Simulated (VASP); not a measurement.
Level of theory: PBE GGA with D3 dispersion (zero damping), VASP's PBE PAW potentials (set 64) (plane waves; VASP).

Input for VASP

### POSCAR
```
Ta
1
   -1.6425729435     1.6425729435     1.6425729435
    1.6425729435    -1.6425729435     1.6425729435
    1.6425729435     1.6425729435    -1.6425729435
Ta
1
Direct
  0.0000000000   0.0000000000   0.0000000000
```

File KPOINTS:
```
k-points along high-symmetry lines
15
Line-mode
Reciprocal
  0.000000   0.000000   0.000000 ! GAMMA
  0.500000  -0.500000   0.500000 ! H

  0.500000  -0.500000   0.500000 ! H
  0.000000  -0.000000   0.500000 ! N

  0.000000  -0.000000   0.500000 ! N
  0.000000   0.000000   0.000000 ! GAMMA

  0.000000   0.000000   0.000000 ! GAMMA
  0.250000   0.250000   0.250000 ! P

  0.250000   0.250000   0.250000 ! P
  0.500000  -0.500000   0.500000 ! H

  0.250000   0.250000   0.250000 ! P
  0.000000  -0.000000   0.500000 ! N
```

**INCAR**
```
SYSTEM = Ta
PREC = Accurate
ENCUT = 520
EDIFF = 1E-7
NELM = 100
ALGO = Normal
LREAL = .FALSE.
LASPH = .TRUE.
ISMEAR = 0
SIGMA = 0.05
GGA = PE
IVDW = 11
LMAXMIX = 6
LWAVE = .FALSE.
LCHARG = .FALSE.
LORBIT = 11
ICHARG = 11
```

POTCAR, in this order: Ta_pv (PBE.64 set). Program: vasp_std. Read from the step before: CHGCAR.

Output of the run:

**OSZICAR**
```
       N       E                     dE             d eps       ncg     rms          rms(c)
DAV:   1     0.473218088225E+02    0.47322E+02   -0.66662E+03  1620   0.117E+03
DAV:   2    -0.117729215144E+02   -0.59095E+02   -0.57965E+02  2063   0.247E+02
DAV:   3    -0.124631088782E+02   -0.69019E+00   -0.66933E+00  2077   0.266E+01
DAV:   4    -0.124695415881E+02   -0.64327E-02   -0.57644E-02  1892   0.155E+00
DAV:   5    -0.124696154625E+02   -0.73874E-04   -0.73570E-04  1875   0.123E-01
DAV:   6    -0.124696171655E+02   -0.17030E-05   -0.17031E-05  2006   0.123E-02
DAV:   7    -0.124696172184E+02   -0.52905E-07   -0.52351E-07  1832   0.140E-03
   1 F= -.13070882E+02 E0= -.13068265E+02  d E =-.523478E-02
```

File OUTCAR:
```
 val. band max:        6.3102482626   @ k =   0.0000   0.0000   0.0357

 cond. band min:       6.3311099652   @ k =   0.0357  -0.0357   0.0357



 k-point     1 :       0.0000    0.0000    0.0000
  band No.  band energies     occupation
      1     -27.3952      2.00000
      2     -27.3952      2.00000
      3     -27.3952      2.00000
      4      -2.3611      2.00000
      5       6.3491      0.29831
      6       6.3491      0.29831
      7       6.3491      0.29831
      8       9.6795      0.00000
      9       9.6795      0.00000

 k-point     2 :       0.0357   -0.0357    0.0357
  band No.  band energies     occupation
      1     -27.4189      2.00000
      2     -27.4056      2.00000
      3     -27.4056      2.00000
      4      -2.2440      2.00000
      5       6.3311      0.59498
      6       6.3311      0.59497
      7       6.4041      0.00943
      8       9.4771      0.00000
      9       9.7470      0.00000

 k-point     3 :       0.0714   -0.0714    0.0714
  band No.  band energies     occupation
      1     -27.4864      2.00000
      2     -27.4363      2.00000
      3     -27.4363      2.00000
      4      -1.9001      2.00000
      5       6.2892      1.48710
      6       6.2892      1.48709
      7       6.5683      0.00000
      8       8.9261      0.00000
      9       9.9411      0.00000

 k-point     4 :       0.1071   -0.1071    0.1071
  band No.  band energies     occupation
      1     -27.5881      2.00000
      2     -27.4860      2.00000
      3     -27.4860      2.00000
      4      -1.3518      2.00000
      5       6.2540      1.90066
      6       6.2540      1.90066
      7       6.8392      0.00000
      8       8.1486      0.00000
      9      10.2331      0.00000

 k-point     5 :       0.1429   -0.1429    0.1429
  band No.  band energies     occupation
      1     -27.7106      2.00000
      2     -27.5524      2.00000
      3     -27.5524      2.00000
      4      -0.6358      2.00000
...
```

The density is held fixed in this step, so its total energy and stress have no physical meaning. Ta is a metal: the lines "val. band max" and "cond. band min" don't mark a gap. The occupations follow from a Fermi level found on the k-points of the path alone, not on a mesh over the whole zone, so they aren't reliable either. Unless said otherwise, spin-orbit coupling is left out, though it shifts the bands of the heavy elements here.

The compound is Ta in the bcc structure. It was relaxed first.
